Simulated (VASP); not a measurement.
Calculation: PBE GGA, VASP's PBE PAW potentials (set 64) (plane waves; VASP).

The input files of a VASP run:

INCAR:
```
ISIF=2   ! forces and stress, cell fixed
LCHARG=.FALSE.
LWAVE=.FALSE.
EDIFF=1E-7   ! SCF stop (eV)
IBRION=2   ! conjugate gradients
ALGO=Normal   ! blocked Davidson
NSW=30   ! most ionic steps
LMAXMIX=4   ! l cut-off of mixed one-centre charges
SYSTEM=ZrN
NELM=100   ! most electronic steps
LREAL=.FALSE.   ! projection in real space or not
ENCUT=600   ! plane-wave cut-off (eV)
SIGMA=0.1   ! width (eV)
GGA=PE
EDIFFG=-0.01   ! ionic stop
PREC=Accurate
LASPH=.TRUE.   ! aspherical one-centre terms
ISMEAR=1   ! Methfessel-Paxton
```

**KPOINTS**
```
Automatic mesh
0
Gamma
12 12 12
0 0 0
```

File POSCAR:
```
ZrN
1
    0.0000000000     2.3323124462     2.3323124462
    2.3323124462     0.0000000000     2.3323124462
    2.3323124462     2.3323124462     0.0000000000
Zr N
1 1
Direct
  0.0000000000   0.0000000000   0.0000000000
  0.5000000000   0.5000000000   0.5000000000
```

POTCAR, in this order: Zr_sv N (PBE.64 set). Program: vasp_std.

Q: Predict the energy per atom (σ→0), pressure, band gap (on the k-mesh).

A: 
* **energy per atom (σ→0)**: -10.172 eV/atom
* **band gap (on the k-mesh)**: none (metal, semimetal or under 0.01 eV)
* **pressure**: -10.21 GPa

File OSZICAR:
```
...
DAV:   9    -0.203450978127E+02    0.88707E-02   -0.77190E-02  2236   0.179E+00    0.470E-01
DAV:  10    -0.203445915104E+02    0.50630E-03   -0.50456E-03  2048   0.779E-01    0.184E-01
DAV:  11    -0.203445718862E+02    0.19624E-04   -0.50773E-04  2132   0.220E-01    0.279E-02
DAV:  12    -0.203445678443E+02    0.40419E-05   -0.12035E-05  2212   0.389E-02    0.105E-02
DAV:  13    -0.203445677144E+02    0.12985E-06   -0.51344E-07  2180   0.813E-03    0.317E-03
DAV:  14    -0.203445676099E+02    0.10449E-06   -0.83348E-08  1160   0.275E-03    0.709E-04
DAV:  15    -0.203445675630E+02    0.46938E-07   -0.35359E-08  1100   0.183E-03
   1 F= -.20344568E+02 E0= -.20344844E+02  d E =-.203446E+02
```

The compound is ZrN in the rock salt structure. This cell was strained or had an atom moved on purpose. The electron count is odd and the run is not spin-polarised, which forces a metal.
